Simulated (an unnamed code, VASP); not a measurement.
# GaP in two plane-wave programs

One calculation is typed for both programs; each brings its own data sets. How far apart do they land? The cell is generated by rule, not measured, and may not be a known phase. Of the first pair: The structure shown is the start of the unnamed-code relaxation below; VASP solves that cell, so the two are compared at the walk's first step.

Main program and level: unnamed code; plane waves, with VASP 6.6.1 beside it; r2SCAN.

The structure was built from a prototype and need not be the compound's stable phase.

**1. The structure**

Symmetry: R3m, No. 160, trigonal system. Conventional cell: a = 4.066 Å, b = 4.066 Å, c = 9.252 Å, α = 90.00°, β = 90.00°, γ = 120.00°. Nearest to Ga lie 4 P at 2.31 to 2.47 Å. Nearest to P lie 4 Ga at 2.31 to 2.47 Å. Farther neighbours are not listed.

**2. The unnamed code: relaxation, r2SCAN**

The unnamed code runs on its default PAW (the set named soft_2) files.

The two programs are compared at the cell with which this relaxation starts, whose forces are those of its first step.

The input, input.yaml:

```yaml
crystal:
  lattice:
    - [4.066, 0.0, 0.0]
    - [-2.033, 3.5212592918, 0.0]
    - [0.0, 0.0, 9.2523822086]
  atoms:
    - { symbol: Ga, position: [0.0, 0.0, 0.0] }
    - { symbol: P, position: [0.0, 0.0, 0.25] }
    - { symbol: Ga, position: [0.3333333333, 0.6666666667, 0.3333333333] }
    - { symbol: P, position: [0.3333333333, 0.6666666667, 0.5833333333] }
    - { symbol: Ga, position: [0.6666666667, 0.3333333333, 0.6666666667] }
    - { symbol: P, position: [0.6666666667, 0.3333333333, 0.9166666667] }
kpoints:
  mp_grid: { grid: [6, 6, 4] }
scf:
  occupations: { method: fixed }
  max_iter: 120
hamiltonian:
  xc: r2scan
output: {}
relax:
  f_tol: 0.01
  max_steps: 40
  cell: { fix: [a, b, angles] }
```

Run with:

```sh
$ dft run input.yaml --threads 4 --pin off --max-ram 10240MiB --backend cpu --events-out ev --progress --plain --runs-dir out
```

Numbers of over 12 decimals in the logs are rounded to 6 here.

Log:

```text
Engine: dft, aarch64-unknown-linux-gnu
Pseudopotentials: kind: paw
Pseudopotential: Ga, paw, valence charge 13, recommended cutoff 500 eV (meta_gga), Ga.paw
Pseudopotential: P, paw, valence charge 5, recommended cutoff 500 eV (meta_gga), P.paw
Functional definition: r2SCAN
  parameter k0 = 0.174
  parameter k1 = 0.065
  parameter a1 = 4.9479
  exchange = r2scan_x(k0 = k0, k1 = k1, a1 = a1)
  correlation = r2scan_c
Crystal: 6 atoms, lattice volume = 132.470 Å³
Basis set: ecut = 500 eV, 3375 PW (Γ), exchange–correlation on 120×120×288 points (64 copies of the dense FFT grid, shifted against one another)
Bands: 33, of which v1, the nominal top of the filled ones, is band 27 counted from 1 (26 counted from 0)
Symmetry: 18 space group operations
Space group: R3m (ITA 160), of the structure as read, at distance tolerance 5.1e-5 Å
k-points: 24 of 144 (time reversal used)
Non-local potential: Ga, projectors of the file, l = 0: 2, l = 1: 2, l = 2: 3, l = 3: 1
Non-local potential: P, projectors of the file, l = 0: 2, l = 1: 2, l = 2: 2
PAW form: soft (Blöchl's): semilocal exchange-correlation on the pseudo side does not see the compensation charge
PAW frozen core: Ga, regenerated for the run's functional (the file was generated under x = pbe(κ = 0.804, μ = 0.219515), c = pbe(β = 0.066725))
PAW frozen core: P, regenerated for the run's functional (the file was generated under x = pbe(κ = 0.804, μ = 0.219515), c = pbe(β = 0.066725))
PAW one-centre angular grid: Ga, 590 points (default); XC on 160 Gauss nodes
PAW one-centre angular grid: P, 302 points (default); XC on 160 Gauss nodes
Initial density: superposition of atomic densities (neutral atoms: chi_scale 0, normalization atom), corrected by the library's trained network
Initial wavefunctions: pseudopotential atomic-orbital guess
Functional: x = r2scan, c = r2scan; τ floored in thin density (d = 2e-4 eV/Å³)
SCF iter   1: F=—  HF=-13650.966583 eV  |F-HF|=—  |Δ(HF+E_count)|=         —  Δρ=8.52e-3  dr2=5.37e-2  dr2_τ=1.65e-2  ethr=1.77e-3  ⟨swp⟩=5.2  Hψ=2957  notcnv=0  defer=73
preconditioner: auto → Resta (q_TF=auto, 2.349 Å⁻¹)  ε∞=3.7  [insulator: Δε(μ)=1.087 eV  Ē_g=14.393 eV  n_scr=36 (ndim 8)  ℏωp=23.7 eV  f_vac=0.023  ε∞_Penn≈3.7]
SCF iter   2: F=—  HF=-13650.982005 eV  |F-HF|=—  |Δ(HF+E_count)|=   1.54e-2  Δρ=2.18e-3  dr2=4.48e-3  dr2_τ=2.45e-4  ethr=9.94e-5  ⟨swp⟩=2.8  Hψ=1721  notcnv=0  defer=87
SCF iter   3: F=—  HF=-13650.980639 eV  |F-HF|=—  |Δ(HF+E_count)|=   1.37e-3  Δρ=1.95e-3  dr2=2.44e-3  dr2_τ=2.75e-5  ethr=8.30e-6  ⟨swp⟩=2.2  Hψ=1465  notcnv=0  defer=66
automatic band count: iteration 3 solves 32 bands in place of 33: the levels show a gap, and the empty bands left out lie too high to hold charge; the band table lists the bands solved (type scf.n_extra_bands for more)
SCF iter   4: F=—  HF=-13650.980896 eV  |F-HF|=—  |Δ(HF+E_count)|=   2.57e-4  Δρ=2.92e-4  dr2=9.98e-5  dr2_τ=2.18e-6  ethr=4.51e-6  ⟨swp⟩=2.0  Hψ=807  notcnv=0  defer=66
SCF iter   5: F=—  HF=-13650.980918 eV  |F-HF|=—  |Δ(HF+E_count)|=   2.25e-5  Δρ=6.61e-5  dr2=7.19e-6  dr2_τ=3.36e-7  ethr=1.85e-7  ⟨swp⟩=2.0  Hψ=1032  notcnv=0  defer=61
SCF iter   6: F=—  HF=-13650.980923 eV  |F-HF|=—  |Δ(HF+E_count)|=   4.81e-6  Δρ=9.17e-6  dr2=1.97e-7  dr2_τ=1.21e-8  ethr=1.33e-8  ⟨swp⟩=3.0  Hψ=1386  notcnv=0  defer=62
SCF iter   7: F=-13650.980923 eV  HF=-13650.980923 eV  |F-HF|=2.95e-9  |Δ(HF+E_count)|=   4.41e-8  Δρ=2.57e-6  dr2=9.04e-9  dr2_τ=9.62e-11  ethr=1.85e-10  ⟨swp⟩=4.9  Hψ=2881  notcnv=0
SCF 1 converged in 7 iterations: F = -13650.980923 eV  dr2 = 9.04e-9
  greatest PAW one-centre occupation: 0.994 electrons in one spin orbital (limit 2), on the Ga atom at site 4 (counted from 0), in its partial waves of l = 2
relax step   1: F+E_penalty+E_count = -13650.98092313 eV  Δ(F+E_penalty+E_count) = +0.000e0 eV  max|allowed force component| = 5.406e-1 eV/Å  Δτ_max = 0.0000 Å  P = -5.601 GPa  Ω = 132.470 Å³  fix = [a, b, alpha, beta, gamma]  reactions: a -9.389, b -9.389 GPa  (7 SCF iters, dr2 threshold 1.00e-7 eV, accepted)
[...]
relax step   2: F+E_penalty+E_count = -13651.01473508 eV  Δ(F+E_penalty+E_count) = -3.381e-2 eV  max|allowed force component| = 1.374e-1 eV/Å  Δτ_max = 0.0237 Å  P = -5.365 GPa  Ω = 131.279 Å³  energy of the carried Pulay correction = +2.917e-4 eV  fix = [a, b, alpha, beta, gamma]  reactions: a -8.952, b -8.952 GPa  (6 SCF iters, dr2 threshold 6.00e-7 eV, accepted)
[...]
relax step   3: F+E_penalty+E_count = -13651.02142526 eV  Δ(F+E_penalty+E_count) = -6.690e-3 eV  max|allowed force component| = 3.566e-3 eV/Å  Δτ_max = 0.0019 Å  P = -6.037 GPa  Ω = 132.442 Å³  energy of the carried Pulay correction = +6.859e-6 eV  fix = [a, b, alpha, beta, gamma]  reactions: a -9.016, b -9.016 GPa  (6 SCF iters, dr2 threshold 6.00e-7 eV, accepted)
[...]
relax step   4: F+E_penalty+E_count = -13651.02146829 eV  Δ(F+E_penalty+E_count) = -4.303e-5 eV  max|allowed force component| = 2.317e-4 eV/Å  Δτ_max = 0.0005 Å  P = -6.003 GPa  Ω = 132.366 Å³  energy of the carried Pulay correction = +2.539e-5 eV  fix = [a, b, alpha, beta, gamma]  reactions: a -9.003, b -9.003 GPa  (5 SCF iters, dr2 threshold 1.51e-8 eV, accepted)
[...]
relax step   5: F+E_penalty+E_count = -13651.02143467 eV  Δ(F+E_penalty+E_count) = +3.362e-5 eV  max|allowed force component| = 2.336e-4 eV/Å  Δτ_max = 0.0000 Å  P = -6.003 GPa  Ω = 132.366 Å³  fix = [a, b, alpha, beta, gamma]  reactions: a -9.004, b -9.004 GPa  stress off target by 2.87e-3 GPa on what of the cell is left free  SCF on the basis re-selected at this cell (its energy is not comparable with the rows above)  (5 SCF iters)
basis re-selected at this cell: Δ(F+E_penalty+E_count) = +3.362e-5 eV, ΔP = -0.000 GPa vs the last step (what re-selecting the basis moved, of the pressure what is left beyond the Pulay correction that the steps carried, after the strain that the cell walked since its last selection, with what the two solves' SCF thresholds leave and, on support functions, any second-order correction that the steps lacked; it is no m [...]
SCF converged after 5 iterations
Free energy (F): -13651.021435 eV
Harris-Foulkes:  -13651.021435 eV  (|F-HF|=5.46e-12)
Internal energy: -13651.021435 eV  (E = F + TS)
E sigma→0 (E₀):  -13651.021435 eV
Fermi energy:    6.082105 eV
--- Per-component energies (eV) ---
  E_band       = -249.126165
  E_kinetic    = 548.582494
  E_local      = -6780.673172  (includes V_loc(G=0)·N_el)
  E_nonlocal   = 1381.485318
  E_hartree    = 3127.331431
  E_xc         = -358.692193
  E_vxc        = -368.548405  (∫ρ·V_xc dr)
  E_paw        = -7741.185986  (= ΣΔE_a)
  E_vpaw       = -1302.486609  (= ΣTr[D̂ρ^β])
  E_aug_tail   = -0.000125  (compensation charges beyond the density's cutoff)
  E_vtau       = 17.851646  (kinetic-family band-sum trace: ∫τ·v_τ [+ j·A + Jᵃ·Aᵃ] dr)
  E_ewald      = -3825.637466
  E_core_change = -2.231736  (= ΣΔE_core)
  E_smearing   = -0.000000  (= −TS)
  E_closure    = 0.000000  (closes the sum)
  Σ components = -13651.021435   (vs F -13651.021435, Δ=0.00e0)
--- Forces (eV/Å), atoms counted from 1 ---
  atom   1  Ga    -0.00000000     0.00000000    -0.00023348
  atom   2  P     -0.00000000    -0.00000000     0.00023365
  atom   3  Ga     0.00000000     0.00000000    -0.00023348
  atom   4  P     -0.00000000    -0.00000000     0.00023365
  atom   5  Ga     0.00000000     0.00000000    -0.00023348
  atom   6  P      0.00000000    -0.00000000     0.00023365
  max |Σ_I F_I| component: 5.07e-7 eV/Å
--- Stress (GPa, compression-positive) ---
       -9.003529       0.000000       0.000000
        0.000000      -9.003529      -0.000000
        0.000000      -0.000000      -0.002873
  P = ⅓ Tr σ = -6.0033 GPa (-60.033 kbar)
--- Relaxed structure (4 steps of the walk, 4 accepted, 1 SCFs on fresh bases) ---
  F+E_penalty+E_count = -13651.02143467 eV   max|allowed force component| = 2.336e-4 eV/Å   (the final SCF, on the basis selected at the relaxed cell)
  cell:  # Å, volume = 132.3664 Å³
    - [4.066000, 0, 0]
    - [-2.033000, 3.521259, 0]
    - [0, 0, 9.245113]
  atoms:
    - { symbol: Ga, position: [-7.128392495365344e-19, 0, -0.0028216] }
    - { symbol: P, position: [7.128392495365344e-19, 0, 0.252822] }
    - { symbol: Ga, position: [0.333333, 0.666667, 0.330512] }
    - { symbol: P, position: [0.333333, 0.666667, 0.586155] }
    - { symbol: Ga, position: [0.666667, 0.333333, 0.663845] }
    - { symbol: P, position: [0.666667, 0.333333, 0.919488] }
```

The job ended after 22 s (4 threads of Arm Neoverse V2, shared host; peak memory 0.65 GiB).

In the SCF lines HF is the Harris–Foulkes energy and dr2 the Hartree energy of the density residual, in eV; the loop may stop once dr2 is under the threshold and the program's other checks hold. Hψ counts applications of the Hamiltonian.

**3. VASP: single point, r2SCAN, start cell, pair 1**

The same cell, functional and mesh now go to VASP, with its own data sets.

Lines of VASP's logs that name or quote its potential files are left out.

The input, INCAR:

```
SYSTEM = GaP
PREC = Accurate
ENCUT = 440
EDIFF = 1E-06
NELM = 120
ISMEAR = 0
SIGMA = 0.01
LREAL = .FALSE.
ALGO = Normal
METAGGA = R2SCAN
LASPH = .TRUE.
NBANDS = 33
LORBIT = 11
LWAVE = .FALSE.
LCHARG = .FALSE.
ISIF = 2
GGA_COMPAT = .FALSE.
EFERMI = MIDGAP
LMIXTAU = .TRUE.
KPAR = 2
```

The input, POSCAR:

```
GaP
1.0
    4.0660000000      0.0000000000      0.0000000000
   -2.0330000000      3.5212590000      0.0000000000
    0.0000000000      0.0000000000      9.2523820000
Ga P
3 3
Direct
    0.0000000000      0.0000000000      0.0000000000
    0.3333333333      0.6666666667      0.3333332973
    0.6666666667      0.3333333333      0.6666667027
    0.0000000000      0.0000000000      0.2500000540
    0.3333333333      0.6666666667      0.5833333513
    0.6666666667      0.3333333333      0.9166666487
```

The input, KPOINTS:

```
Automatic mesh
0
Gamma
6 6 4
0 0 0
```

PAW data sets: Ga_d and P (PBE family, release 64).

Run with:

```sh
$ mpirun -np 2 vasp_std
```

Log:

```text
[banner, memory and clock lines left out]
running    2 mpi-ranks, on    1 nodes
 distrk:  each k-point on    1 cores,    2 groups
 distr:  one band on    1 cores,    1 groups

 POSCAR found type information on POSCAR GaP
 POSCAR found :  2 types and       6 ions
|                                                                             |
|               ----> ADVICE to this user running VASP <----                  |
|                                                                             |
|     You enforced a specific xc type in the INCAR file but a different       |
|     [... a line on the potential file left out ...]
|     I HOPE YOU KNOW WHAT YOU ARE DOING!                                     |
|                                                                             |

 LDA part: xc-table for (None), standard interpolation
 POSCAR, INCAR and KPOINTS ok, starting setup
 FFT: planning ... GRIDC
 FFT: planning ... GRID_SOFT
 FFT: planning ... GRID
 WAVECAR not read
 entering main loop
       N       E                     dE             d eps       ncg     rms          rms(c)
DAV:   1     0.351309563341E+03    0.35131E+03   -0.24358E+04  1664   0.217E+03
DAV:   2    -0.173971635540E+02   -0.36871E+03   -0.35976E+03  1696   0.503E+02
DAV:   3    -0.684987442905E+02   -0.51102E+02   -0.49682E+02  1851   0.149E+02
DAV:   4    -0.707920238122E+02   -0.22933E+01   -0.22840E+01  2041   0.328E+01
DAV:   5    -0.708474782242E+02   -0.55454E-01   -0.55405E-01  2139   0.465E+00    0.776E+00
DAV:   6    -0.676470651994E+02    0.32004E+01   -0.21055E+00  2232   0.187E+01    0.496E+00
DAV:   7    -0.625415706919E+02    0.51055E+01   -0.10239E+00  1668   0.597E+00    0.212E+00
DAV:   8    -0.639849778362E+02   -0.14434E+01   -0.12824E+00  1676   0.589E+00    0.709E-01
DAV:   9    -0.639108853055E+02    0.74093E-01   -0.16725E-01  1763   0.309E+00    0.549E-01
DAV:  10    -0.638641357242E+02    0.46750E-01   -0.77904E-02  1684   0.199E+00    0.397E-01
DAV:  11    -0.639106240421E+02   -0.46488E-01   -0.73927E-02  1629   0.190E+00    0.776E-02
DAV:  12    -0.639118070886E+02   -0.11830E-02   -0.74564E-03  1928   0.737E-01    0.120E-01
DAV:  13    -0.639107602580E+02    0.10468E-02   -0.41807E-04  1888   0.130E-01    0.116E-01
DAV:  14    -0.639063956279E+02    0.43646E-02   -0.16308E-03  1682   0.319E-01    0.388E-02
DAV:  15    -0.639134949224E+02   -0.70993E-02   -0.39320E-03  1599   0.450E-01    0.315E-02
DAV:  16    -0.639137668382E+02   -0.27192E-03   -0.54349E-04  2131   0.151E-01    0.119E-02
DAV:  17    -0.639137680838E+02   -0.12455E-05   -0.19790E-05  1857   0.240E-02    0.144E-02
DAV:  18    -0.639137644672E+02    0.36166E-05   -0.10425E-06  1506   0.584E-03    0.157E-02
DAV:  19    -0.639137372796E+02    0.27188E-04   -0.10040E-05  1579   0.202E-02    0.151E-02
DAV:  20    -0.639137812958E+02   -0.44016E-04   -0.45377E-05  1703   0.493E-02    0.172E-02
DAV:  21    -0.639137887622E+02   -0.74664E-05   -0.90754E-06  1717   0.244E-02    0.120E-02
DAV:  22    -0.639137891256E+02   -0.36342E-06   -0.68625E-07   943   0.532E-03
   1 F= -.63913789E+02 E0= -.63913789E+02  d E =0.000000E+00
```

[end of part 1 of 2]

[Lines on the potential files, build, host, timing and source positions are cut from VASP's logs without a mark.]

[Logs are printed without paths, hosts, clocks, repeated set-up lines and the standing remarks that a program may print on its own settings, such as how far it seeks lower states.]

[Hosts, paths, dates, database ids (printed as entryN), source tags and the programs' standing remarks are cut or masked in the printed files.]

[VASP runs that did not converge can be left out without a line of their own.]
